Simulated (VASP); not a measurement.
Computed with PBE GGA, VASP's PBE PAW potentials (set 64) (plane waves; VASP).

A VASP calculation is set up with these files.

### INCAR
```
SIGMA = 0.1   ! width (eV)
SYSTEM = V
ENCUT = 480
NELM = 100   ! most electronic steps
ISIF = 2   ! forces and stress, cell fixed
LREAL = .False.   ! projection in real space or not
LCHARG = .False.
PREC = Accurate
ALGO = Normal
LASPH = .True.
LWAVE = .False.
GGA = PE
ISMEAR = 1   ! Methfessel-Paxton
LMAXMIX = 4   ! l cut-off of mixed one-centre charges
EDIFF = 1E-7
```

### KPOINTS
```
Automatic mesh
0
Gamma
16 16 16
0 0 0
```

POSCAR:
```
V
1
   -1.4939674686     1.4939674686     1.4939674686
    1.4939674686    -1.4939674686     1.4939674686
    1.4939674686     1.4939674686    -1.4939674686
V
1
Direct
  0.0000000000   0.0000000000   0.0000000000
```

POTCAR, in this order: V_sv (PBE.64 set). Program: vasp_std.

### Question
Estimate the energy per atom (σ→0), pressure, band gap (on the k-mesh).

### Answer

```json
{
 "energy per atom (σ→0)": "-8.987 eV/atom",
 "band gap (on the k-mesh)": "none (metal, semimetal or under 0.01 eV)",
 "pressure": "1.63 GPa"
}
```

### OSZICAR
```
...
DAV:   7    -0.899523539683E+01    0.18566E-01   -0.20258E-02  2918   0.208E+00    0.973E-01
DAV:   8    -0.898706748163E+01    0.81679E-02   -0.66174E-03  2926   0.142E+00    0.649E-02
DAV:   9    -0.898710530218E+01   -0.37821E-04   -0.74233E-05  2914   0.144E-01    0.322E-02
DAV:  10    -0.898710928714E+01   -0.39850E-05   -0.72317E-06  2916   0.323E-02    0.127E-03
DAV:  11    -0.898711003089E+01   -0.74375E-06   -0.66271E-08  1600   0.410E-03    0.706E-04
DAV:  12    -0.898711033792E+01   -0.30703E-06   -0.22229E-08  1456   0.268E-03    0.344E-04
DAV:  13    -0.898711036258E+01   -0.24658E-07   -0.28340E-09  1452   0.903E-04
   1 F= -.89871104E+01 E0= -.89867989E+01  d E =-.934247E-03
```

The compound is V in the bcc structure. The cell was relaxed beforehand, but it is not at equilibrium for the settings of this run: the pressure of 1.63 GPa shows that it is slightly compressed. The run is not spin-polarised, so no magnetic state was tried.
